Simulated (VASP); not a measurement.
```xyz
3
Lattice="0.0000 3.5196 3.5196 3.5196 0.0000 3.5196 3.5196 3.5196 0.0000" Properties=species:S:1:pos:R:3 pbc="T T T"
Sr     0.0000     0.0000     0.0000
Cl     1.7598     1.7598     1.7598
Cl     5.2794     5.2794     5.2794
```

Level of theory: PBE GGA, VASP's PBE PAW potentials (set 64) (plane waves; VASP). Settings: 480 eV cut-off, 8×8×8 Γ-centred mesh, Gaussian smearing of 0.050 eV, potentials Sr_sv Cl.

Each row applies one change to this cell, which was relaxed at other settings and keeps the small stress of the first row; at a fixed cut-off the stress holds a Pulay part, so it need not integrate to ΔE exactly. Stress is in GPa, positive when the cell is compressed; gaps are those on the k-mesh, and 0.00 means metallic.

```
change                                            ΔE (meV/atom)   σxx   σyy   σzz  largest shear component, with its sign (GPa)  largest force (eV/Å)  gap (eV)
------------------------------------------------  -------------  ----  ----  ----  --------------------------------------------  --------------------  --------
none                                                        0.0  0.07  0.07  0.07                                          0.00                 0.000      5.23
shear strain γ_xy = +0.5 % with the ions relaxed            0.0  0.07  0.07  0.07                                         -0.05                 0.003      5.23
shear strain γ_xy = -0.5 % with the ions relaxed            0.0  0.07  0.07  0.07                                          0.05                 0.003      5.23
shear strain γ_xy = +1.0 % with the ions relaxed            0.1  0.07  0.07  0.07                                         -0.08                 0.000      5.23
shear strain γ_xy = -1.0 % with the ions relaxed            0.1  0.07  0.07  0.07                                          0.08                 0.000      5.23
shear strain γ_xy = +1.5 % with the ions relaxed            0.2  0.08  0.08  0.08                                         -0.13                 0.000      5.23
shear strain γ_xy = -1.5 % with the ions relaxed            0.2  0.08  0.08  0.08                                          0.13                 0.000      5.23
shear strain γ_xy = +2.0 % with the ions relaxed            0.3  0.08  0.08  0.08                                         -0.17                 0.001      5.23
shear strain γ_xy = -2.0 % with the ions relaxed            0.3  0.08  0.08  0.08                                          0.17                 0.001      5.23
shear strain γ_xy = +2.5 % with the ions relaxed            0.5  0.08  0.08  0.09                                         -0.21                 0.000      5.23
shear strain γ_xy = -2.5 % with the ions relaxed            0.5  0.08  0.08  0.09                                          0.21                 0.000      5.23
shear strain γ_xy = +3.0 % with the ions relaxed            0.7  0.09  0.09  0.10                                         -0.26                 0.000      5.23
shear strain γ_xy = -3.0 % with the ions relaxed            0.7  0.09  0.09  0.10                                          0.26                 0.000      5.23
```

Failed runs are left out, and for metals the shear rows, which the mesh's noise covers.

The compound is SrCl2 in the fluorite structure.
